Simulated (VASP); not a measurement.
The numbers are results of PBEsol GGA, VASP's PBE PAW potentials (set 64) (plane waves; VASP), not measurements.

VASP input:

### POSCAR
```
MgO
1
    3.0066892000     0.0000000000     0.0000000000
    0.0000000000     3.0066892000     0.0000000000
    0.0000000000     0.0000000000     4.1763200000
Mg O
2 2
Direct
  0.0000000000   0.0000000000   0.0000000000
  0.5000000000   0.5000000000   0.5000000000
  0.0000000000   0.0000000000   0.5000000000
  0.5000000000   0.5000000000   0.0000000000
```

### INCAR
```
PREC = Accurate
LREAL = .False.   # projection in real space or not
EDIFF = 1E-6   # SCF stop (eV)
SIGMA = 0.05   # width (eV)
LASPH = .True.   # aspherical one-centre terms
GGA = PS
ENCUT = 620   # plane-wave cut-off (eV)
NSW = 30   # most ionic steps
LWAVE = .False.
LATTICE_CONSTRAINTS = .FALSE. .FALSE. .TRUE.
EDIFFG = -0.01   # ionic stop
SYSTEM = MgO
IBRION = 2   # conjugate gradients
LCHARG = .False.
ISMEAR = 0   # Gaussian
ISIF = 3   # ions, shape and volume
NELM = 100
ALGO = Normal   # blocked Davidson
```

File KPOINTS:
```
Automatic mesh
0
Gamma
7 7 5
0 0 0
```

POTCAR, in this order: Mg O (PBE.64 set). Program: vasp_std.

What VASP printed:

**OUTCAR**
```
 ion  position               nearest neighbor table
   1  0.000  0.000  0.000-   3 2.09   3 2.09   4 2.13   4 2.13   4 2.13   4 2.13   2 2.98   2 2.98
                             2 2.98   2 2.98   2 2.98   2 2.98   2 2.98   2 2.98
   2  0.500  0.500  0.500-   4 2.09   4 2.09   3 2.13   3 2.13   3 2.13   3 2.13   1 2.98   1 2.98
                             1 2.98   1 2.98   1 2.98   1 2.98   1 2.98   1 2.98
   3  0.000  0.000  0.500-   1 2.09   1 2.09   2 2.13   2 2.13   2 2.13   2 2.13
   4  0.500  0.500  0.000-   2 2.09   2 2.09   1 2.13   1 2.13   1 2.13   1 2.13
  LATTYP: Found a simple tetragonal cell.
 ALAT       =     3.0066892000
 C/A-ratio  =     1.3890095458
 Subroutine PRICEL returns following result:
  LATTYP: Found a body centered tetragonal cell.
 ALAT       =     3.0066892000
 C/A-ratio  =     1.3890095458
 Subroutine GETGRP returns: Found 16 space group operations
The static configuration has the point symmetry D_4h.
The dynamic configuration has the point symmetry D_4h.
 Subroutine INISYM returns: Found 16 space group operations
 Subroutine IBZKPT returns following result:
 Found     30 irreducible k-points:

 Following reciprocal coordinates:
            Coordinates               Weight
  0.000000  0.000000  0.000000      1.000000
  0.142857  0.000000  0.000000      4.000000
  0.285714  0.000000  0.000000      4.000000
  0.428571  0.000000  0.000000      4.000000
  0.142857  0.142857  0.000000      4.000000
  0.285714  0.142857  0.000000      8.000000
  0.428571  0.142857  0.000000      8.000000
  0.285714  0.285714  0.000000      4.000000
  0.428571  0.285714  0.000000      8.000000
  0.428571  0.428571  0.000000      4.000000
  0.000000  0.000000  0.200000      2.000000
  0.142857  0.000000  0.200000      8.000000
  0.285714  0.000000  0.200000      8.000000
  0.428571  0.000000  0.200000      8.000000
  0.142857  0.142857  0.200000      8.000000
  0.285714  0.142857  0.200000     16.000000
  0.428571  0.142857  0.200000     16.000000
  0.285714  0.285714  0.200000      8.000000
  0.428571  0.285714  0.200000     16.000000
  0.428571  0.428571  0.200000      8.000000
  0.000000  0.000000  0.400000      2.000000
  0.142857  0.000000  0.400000      8.000000
  0.285714  0.000000  0.400000      8.000000
  0.428571  0.000000  0.400000      8.000000
  0.142857  0.142857  0.400000      8.000000
  0.285714  0.142857  0.400000     16.000000
  0.428571  0.142857  0.400000     16.000000
  0.285714  0.285714  0.400000      8.000000
  0.428571  0.285714  0.400000     16.000000
  0.428571  0.428571  0.400000      8.000000
   k-points           NKPTS =     30   k-points in BZ     NKDIM =     30   number of bands    NBANDS=     12
   number of dos      NEDOS =    301   number of ions     NIONS =      4
   total plane-waves  NPLWV =  20736
   dimension x,y,z NGX =    24 NGY =   24 NGZ =   36
   dimension x,y,z NGXF=    48 NGYF=   48 NGZF=   72
   ions per type =               2   2
   PREC   = accura    normal or accurate (medium, high low for compatibility)
   ISTART =      0    job   : 0-new  1-cont  2-samecut
   ICHARG =      2    charge: 1-file 2-atom 10-const
   ISPIN  =      1    spin polarized calculation?
   LNONCOLLINEAR =      F non collinear calculations
   LSORBIT =      F    spin-orbit coupling
   INIWAV =      1    electr: 0-lowe 1-rand  2-diag
   ENCUT  =  620.0 eV  45.57 Ry    6.75 a.u.   6.10  6.10  8.48*2*pi/ulx,y,z
   NELM   =    100;   NELMIN=  2; NELMDL= -5     # of ELM steps
   EDIFF  = 0.1E-05   stopping-criterion for ELM
   LREAL  =      F    real-space projection
   NLSPLINE    = F    spline interpolate recip. space projectors
   LMAXMIX     =    2 max onsite mixed and CHGCAR
   VOSKOWN=      0    Vosko Wilk Nusair interpolation
   EDIFFG = -.1E-01   stopping-criterion for IOM
   NSW    =     30    number of steps for IOM
...
```

OSZICAR:
```
       N       E                     dE             d eps       ncg     rms          rms(c)
DAV:   1     0.700984506822E+02    0.70098E+02   -0.91683E+03   768   0.139E+03
DAV:   2    -0.235968624607E+02   -0.93695E+02   -0.84483E+02   980   0.249E+02
DAV:   3    -0.277721814072E+02   -0.41753E+01   -0.41569E+01   908   0.555E+01
DAV:   4    -0.277917697493E+02   -0.19588E-01   -0.19585E-01   792   0.448E+00
DAV:   5    -0.277918644243E+02   -0.94675E-04   -0.94670E-04   868   0.309E-01    0.941E+00
DAV:   6    -0.250922094836E+02    0.26997E+01   -0.96235E+00   792   0.276E+01    0.311E+00
DAV:   7    -0.250524954597E+02    0.39714E-01   -0.17380E-01   732   0.418E+00    0.188E+00
DAV:   8    -0.250266319588E+02    0.25864E-01   -0.56604E-02   780   0.344E+00    0.367E-01
DAV:   9    -0.250248482212E+02    0.17837E-02   -0.71406E-03   868   0.848E-01    0.795E-02
DAV:  10    -0.250249310263E+02   -0.82805E-04   -0.21839E-04   772   0.162E-01    0.133E-02
DAV:  11    -0.250249312739E+02   -0.24759E-06   -0.46881E-06   900   0.238E-02
   1 F= -.25024931E+02 E0= -.25024931E+02  d E =-.250249E+02
       N       E                     dE             d eps       ncg     rms          rms(c)
DAV:   1    -0.250250712277E+02   -0.14020E-03   -0.37973E-03   720   0.630E-01    0.697E-02
DAV:   2    -0.250249847741E+02    0.86454E-04   -0.22168E-04   788   0.143E-01    0.214E-02
DAV:   3    -0.250249777042E+02    0.70700E-05   -0.81101E-06   788   0.279E-02    0.106E-02
DAV:   4    -0.250249747702E+02    0.29340E-05   -0.31583E-06   768   0.193E-02    0.148E-03
DAV:   5    -0.250249747149E+02    0.55282E-07   -0.23169E-07   396   0.463E-03
   2 F= -.25024975E+02 E0= -.25024975E+02  d E =-.434410E-04
```

OUTCAR:
```
------------------------ aborting loop because EDIFF is reached ----------------------------------------
  FORCE on cell =-STRESS in cart. coord.  units (eV):
  Direction    XX          YY          ZZ          XY          YZ          ZX
  --------------------------------------------------------------------------------------
  Total       -0.7805825     -0.7805825      0.0222798      0.0000000      0.0000000     -0.0000000
  in kB      -33.0977357    -33.0977357      0.9446935      0.0000000      0.0000000     -0.0000000
  external PRESSURE =     -21.7502593 kB  Pullay stress =       0.0000000 kB
  volume of cell :       37.79
      direct lattice vectors                 reciprocal lattice vectors
     3.006689200  0.000000000  0.000000000     0.332591742  0.000000000  0.000000000
     0.000000000  3.006689200  0.000000000     0.000000000  0.332591742  0.000000000
     0.000000000  0.000000000  4.179785962     0.000000000  0.000000000  0.239246700
  FREE ENERGIE OF THE ION-ELECTRON SYSTEM (eV)
  ---------------------------------------------------
  free  energy   TOTEN  =       -25.0249747149 eV

  energy  without entropy=      -25.0249747149  energy(sigma->0) =      -25.02497471

 reached required accuracy - stopping structural energy minimisation
```
(Selected blocks of OUTCAR.)

**CONTCAR**
```
MgO
   1.00000000000000
     3.0066891999999998    0.0000000000000000    0.0000000000000000
     0.0000000000000000    3.0066891999999998    0.0000000000000000
     0.0000000000000000    0.0000000000000000    4.1797859617008646
  Mg              O
     2     2
Direct
     0.0000000000000000    1.0000000000000000    0.0000000000000000
     0.5000000000000000    0.5000000000000000    0.5000000000000000
     0.0000000000000000    1.0000000000000000    0.5000000000000000
     0.5000000000000000    0.5000000000000000    0.0000000000000000
```

The compound is MgO in the rock salt structure. This cell is a film held at an in-plane strain of +1 % and +1 %. Symmetry was kept, so distortions that lower it aren't found.
